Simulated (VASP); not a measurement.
These are HSE06 screened hybrid (exact exchange on a k-mesh reduced by 4x4x4), VASP's PBE PAW potentials (set 64) (plane waves; VASP) values and carry that method's errors.

Input for VASP

POSCAR:
```
Al
2.8537180
  0.0000000000   0.7071067576   0.7071067576
  0.7071067576   0.0000000000   0.7071067576
  0.7071067576   0.7071067576   0.0000000000
Al
1
Cart
  0.0000000000   0.0000000000   0.0000000000
```

### INCAR
```
# general
SYSTEM    =  Al
PREC      =  Normal
ENCUT     =  400   # plane-wave cut-off (eV)
LREAL     =  F   # projection in real space or not
LASPH     =  T
ISYM      =  3

# electronic loop
EDIFF     =  1E-5   # SCF stop (eV)
NELM      =  50
NELMIN    =  4
ALGO      =  Normal   # blocked Davidson

# smearing
ISMEAR    =  1
SIGMA     =  0.1   # width (eV)

# functional
GGA       =  PE   # PBE
LHFCALC   =  T
AEXX      =  0.25
HFSCREEN  =  0.2
PRECFOCK  =  Fast

# ions
ISIF      =  0

# output
LWAVE     =  F
LCHARG    =  F

# other
NKREDX    =  4
NKREDY    =  4
NKREDZ    =  4
```

**KPOINTS**
```
Automatic mesh
0
Gamma
16 16 16
0 0 0
```

POTCAR, in this order: Al (PBE.64 set). Program: vasp_std. Read from the step before: WAVECAR.

Output

File OSZICAR:
```
       N       E                     dE             d eps       ncg     rms          rms(c)
DAV:   1    -0.414952888378E+01   -0.41495E+01   -0.36596E-01  2040   0.374E+00    0.913E+00
DAV:   2    -0.415054354986E+01   -0.10147E-02   -0.91294E-04  2010   0.222E-01    0.594E+00
DAV:   3    -0.415016363805E+01    0.37991E-03   -0.43458E-05  1960   0.412E-02    0.345E+00
DAV:   4    -0.415002176897E+01    0.14187E-03   -0.24796E-05  1735   0.278E-02    0.198E+00
DAV:   5    -0.414997366173E+01    0.48107E-04   -0.75444E-06   970   0.168E-02    0.116E+00
DAV:   6    -0.414995668461E+01    0.16977E-04   -0.56649E-06   935   0.164E-02    0.646E-01
DAV:   7    -0.414995186761E+01    0.48170E-05   -0.18667E-06   845   0.113E-02
   1 F= -.41499519E+01 E0= -.41499278E+01  d E =-.720788E-04
```

**OUTCAR**
```
------------------------ aborting loop because EDIFF is reached ----------------------------------------
  volume of cell :       16.43
      direct lattice vectors                 reciprocal lattice vectors
     0.000000000  2.017883282  2.017883282    -0.247784401  0.247784401  0.247784401
     2.017883282  0.000000000  2.017883282     0.247784401 -0.247784401  0.247784401
     2.017883282  2.017883282  0.000000000     0.247784401  0.247784401 -0.247784401
 POSITION                                       TOTAL-FORCE (eV/Angst)
 -----------------------------------------------------------------------------------
      0.00000      0.00000      0.00000         0.000000      0.000000      0.000000
 -----------------------------------------------------------------------------------
    total drift:                                0.000065      0.000075      0.000074
  FREE ENERGIE OF THE ION-ELECTRON SYSTEM (eV)
  ---------------------------------------------------
  free  energy   TOTEN  =        -4.1499518676 eV

  energy  without entropy=       -4.1498797888  energy(sigma->0) =       -4.14992784

  exchange ACFDT corr.  =         0.00000000  see jH, gK, PRB 81, 115126
```
(Selected blocks of OUTCAR.)

Exact exchange is summed on a reduced mesh (NKRED).

The compound is Al in the fcc structure. It was relaxed first. The cell's shape comes from a PBE relaxation.
